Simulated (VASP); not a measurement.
# NiAg2F4 (P1) in VASP: further runs, part 2 of 2

VASP 6.6.1. The steps go on from the part before.

**3. Density of states, PBE+U**

The input, POSCAR:

```
NiAg2F4
1.0
    0.0008440000      3.6998690000     -0.0054160000
    3.6973360000      0.0008440000      0.0050130000
    1.8409160000      1.8591890000     -6.0366260000
Ag Ni F
2 1 4
Direct
    0.3936170000      0.3463040000      0.3103820000
    0.6518850000      0.6027760000      0.7312940000
    0.9824390000      0.9959820000      0.0120360000
    0.5076590000      0.9828910000      0.9914210000
    0.9953560000      0.5660970000      0.9821480000
    0.1474440000      0.1008910000      0.6913500000
    0.8527710000      0.7810900000      0.3081320000
```

The input, INCAR.step1:

```
  PREC = Accurate
  ENCUT = 520
  EDIFF = 1E-7
  ISMEAR = -1
  SIGMA = 0.1
  LREAL = False
  LASPH = True
  NELM = 150
  ALGO = Normal
  ISIF = 2
  LWAVE = False
  LCHARG = True
  LMAXMIX = 4
  LDAU = True
  LDAUTYPE = 2
  LDAUL = -1 2 -1
  LDAUU = 0 2.69 0
  LDAUJ = 0 0 0
  LDAUPRINT = 1
  GGA = PE
  NBANDS = 39
```

The input, KPOINTS.step1:

```
Automatic mesh
0
Gamma
  5 5 3
  0 0.5 0.5
```

The input, INCAR.step2:

```
  PREC = Accurate
  ENCUT = 520
  EDIFF = 1E-7
  ISMEAR = -5
  SIGMA = 0.1
  LREAL = False
  LASPH = True
  NELM = 150
  ALGO = Normal
  ISIF = 2
  LWAVE = False
  LCHARG = False
  LMAXMIX = 4
  LDAU = True
  LDAUTYPE = 2
  LDAUL = -1 2 -1
  LDAUU = 0 2.69 0
  LDAUJ = 0 0 0
  LDAUPRINT = 1
  GGA = PE
  LORBIT = 11
  NBANDS = 39
  NEDOS = 2001
  ICHARG = 11
```

The input, KPOINTS.step2:

```
Automatic mesh
0
Gamma
  8 8 5
```

Potentials or basis: VASP PAW PBE potentials, release 64 (Ag, Ni, F).

Command:

```
$ cat potpaw_PBE.64/Ag/POTCAR potpaw_PBE.64/Ni/POTCAR potpaw_PBE.64/F/POTCAR > POTCAR
$ cp INCAR.step1 INCAR
$ cp KPOINTS.step1 KPOINTS
$ mpirun -np 1 vasp_std > vasp.out
$ cp INCAR.step2 INCAR
$ cp KPOINTS.step2 KPOINTS
$ mpirun -np 1 vasp_std > vasp.out
```

OUTCAR:

```text
PREC = Accurate
   ENCUT = 520
   EDIFF = 1E-7
   ISMEAR = -5
   LREAL = False
   LASPH = True
   NELM = 150
   ISIF = 2
   GGA = PE
   LORBIT = 11
   ICHARG = 11

 ion  position               nearest neighbor table
   1  0.394  0.346  0.310-   6 2.32   7 2.33   5 2.56   7 2.57   4 2.62   7 2.69   4 2.73   3 3.04
                             3 3.05   3 3.31   3 3.32   2 3.50   2 3.53
   2  0.652  0.603  0.731-   5 2.33   4 2.40   4 2.45   5 2.50   6 2.51   7 2.56   6 2.62   6 2.64
                             6 2.75   3 2.99   3 3.11   3 3.13   3 3.25   1 3.50   1 3.53
   3  0.982  0.996  0.012-   5 1.65   4 1.80   7 1.81   4 1.91   6 1.95   5 2.06   2 2.99   1 3.04
                             1 3.05   2 3.11   2 3.13   2 3.25   1 3.31   1 3.32
   4  0.508  0.983  0.991-   3 1.80   3 1.91   2 2.40   2 2.45   1 2.62   1 2.73
[... 1275 lines left out ...]
     1.840916000  1.859189000 -6.036626000     0.000224666 -0.000242553 -0.165661639

 POSITION                                       TOTAL-FORCE (eV/Angst)
 -----------------------------------------------------------------------------------
      1.85212      2.03368     -1.87406        -0.415901     -0.477672     -0.551696
      3.57547      3.77201     -4.41506        -0.058102     -0.465039      1.668210
      3.70547      3.65811     -0.07298         5.261084      1.568869      1.692359
      5.45963      3.72234     -5.98266         0.514347     -1.536858     -0.727070
      3.90194      5.50916     -5.93141        -6.607777      0.480537     -0.741835
      1.64587      1.83096     -4.17371         0.766945      0.106993      0.921763
      3.45592      3.72868     -1.86078         0.539403      0.323169     -2.261731
 -----------------------------------------------------------------------------------
    total drift:                                0.015268     -0.001810      0.001220

  FREE ENERGIE OF THE ION-ELECTRON SYSTEM (eV)
  ---------------------------------------------------
  free  energy   TOTEN  =       -22.7989306624 eV

  energy  without entropy=      -22.7989306624  energy(sigma->0) =      -22.79893066

 total charge

# of ion       s       p       d       tot
------------------------------------------
    1        0.157   0.109   9.420   9.686
    2        0.150   0.119   9.441   9.710
    3        0.411   0.657   8.589   9.658
    4        1.751   4.358   0.000   6.109
    5        1.755   4.385   0.000   6.140
    6        1.746   4.312   0.000   6.059
    7        1.747   4.326   0.000   6.073
--------------------------------------------------
tot          7.717  18.267  27.451  53.435
```

OUTCAR.step1:

```text
PREC = Accurate
   ENCUT = 520
   EDIFF = 1E-7
   ISMEAR = -1
   LREAL = False
   LASPH = True
[... 1293 lines left out ...]
      3.90194      5.50916     -5.93141        -6.517070      0.486373     -0.748917
      1.64587      1.83096     -4.17371         0.771858      0.105287      0.870272
      3.45592      3.72868     -1.86078         0.545439      0.324864     -2.206088
 -----------------------------------------------------------------------------------
    total drift:                                0.000825     -0.000184     -0.000050

  FREE ENERGIE OF THE ION-ELECTRON SYSTEM (eV)
  ---------------------------------------------------
  free  energy   TOTEN  =       -22.8497045501 eV

  energy  without entropy=      -22.7835444408  energy(sigma->0) =      -22.81662450
```

OSZICAR.step1:

```text
N       E                     dE             d eps       ncg     rms          rms(c)
DAV:   1     0.618589950746E+03    0.61859E+03   -0.31293E+04  2964   0.170E+03
DAV:   2     0.307677713258E+02   -0.58782E+03   -0.54710E+03  3197   0.438E+02
DAV:   3    -0.251781030815E+02   -0.55946E+02   -0.54999E+02  3293   0.148E+02
DAV:   4    -0.261574951887E+02   -0.97939E+00   -0.97832E+00  3286   0.203E+01
DAV:   5    -0.261746272941E+02   -0.17132E-01   -0.17130E-01  3546   0.272E+00    0.258E+01
DAV:   6    -0.251484347223E+02    0.10262E+01   -0.44990E+01  4243   0.645E+01    0.309E+01
DAV:   7    -0.228658701313E+02    0.22826E+01   -0.14959E+01  3496   0.887E+01    0.124E+01
DAV:   8    -0.228558539262E+02    0.10016E-01   -0.16789E+00  4057   0.150E+01    0.649E+00
DAV:   9    -0.228637735299E+02   -0.79196E-02   -0.16950E-01  3458   0.333E+00    0.165E+00
DAV:  10    -0.228506105145E+02    0.13163E-01   -0.31823E-02  3693   0.275E+00    0.663E-01
DAV:  11    -0.228496286162E+02    0.98190E-03   -0.19863E-02  4062   0.155E+00    0.173E-01
DAV:  12    -0.228496824588E+02   -0.53843E-04   -0.20175E-03  3599   0.403E-01    0.649E-02
DAV:  13    -0.228497046594E+02   -0.22201E-04   -0.22964E-04  3377   0.106E-01    0.243E-02
DAV:  14    -0.228497025608E+02    0.20986E-05   -0.37363E-05  3591   0.622E-02    0.175E-02
DAV:  15    -0.228497042578E+02   -0.16970E-05   -0.72462E-06  3710   0.271E-02    0.380E-03
DAV:  16    -0.228497044900E+02   -0.23219E-06   -0.20874E-06  3412   0.124E-02    0.208E-03
DAV:  17    -0.228497045501E+02   -0.60159E-07   -0.12613E-07  2325   0.337E-03
   1 F= -.22849705E+02 E0= -.22816624E+02  d E =-.661601E-01
```

It took 4.5 min on 1 thread of Intel Xeon Platinum 8559C (Emerald Rapids), shared host; peak memory 0.52 GiB.

Results:

```yaml
Valence_electrons_inside_the_program's_atomic_spheres: Ag 9.69, 9.71; Ni 9.66; F 6.11, 6.14, 6.06, 6.07
```

States per cell in windows of 1 eV (zero at the Fermi level; states under -8 eV left out):
```
from (eV)  total  Ag1_d  Ag2_d  Ni3_d  F7_p  F6_p  F4_p
     -8.0   5.15   0.11   0.10   0.68  1.06  0.43  0.95
     -7.0   4.18   0.22   0.14   0.21  0.95  0.59  0.64
     -6.0   6.69   0.34   0.40   0.09  1.26  1.66  0.85
     -5.0   1.98   0.11   0.10   0.02  0.20  0.73  0.13
     -4.0   5.54   3.48   0.92   0.56  0.06  0.07  0.04
     -3.0  17.48   4.86   7.01   3.16  0.46  0.50  0.30
     -2.0   3.11   0.26   0.64   1.59  0.10  0.09  0.13
     -1.0   1.85   0.01   0.02   1.35  0.06  0.04  0.06
      0.0   2.27   0.02   0.02   1.38  0.09  0.09  0.12
      1.0   0.70   0.01   0.01   0.14  0.03  0.03  0.04
      2.0   0.98   0.01   0.01   0.03  0.07  0.05  0.03
      3.0   1.76   0.01   0.01   0.02  0.08  0.10  0.06
      4.0   0.34   0.00   0.00   0.00  0.01  0.02  0.01
      5.0   0.83   0.01   0.01   0.01  0.03  0.02  0.02
      6.0   2.20   0.03   0.03   0.02  0.08  0.07  0.06
      7.0   1.15   0.02   0.02   0.01  0.03  0.03  0.03
```

Eigenvalues of the final occupation matrices:
| site | spin | trace | eigenvalues |
| --- | --- | --- | --- |
| site 3 d | 1 | 4.31 | 0.63 0.72 0.98 0.98 0.99 |
| site 3 d | 2 | 4.31 | 0.63 0.72 0.98 0.98 0.99 |

Caveat: the run has no spin polarisation; U without spin polarisation on a metal has little footing. Spin polarisation is off, so any magnetic state and its effect on volume and gap are missing.
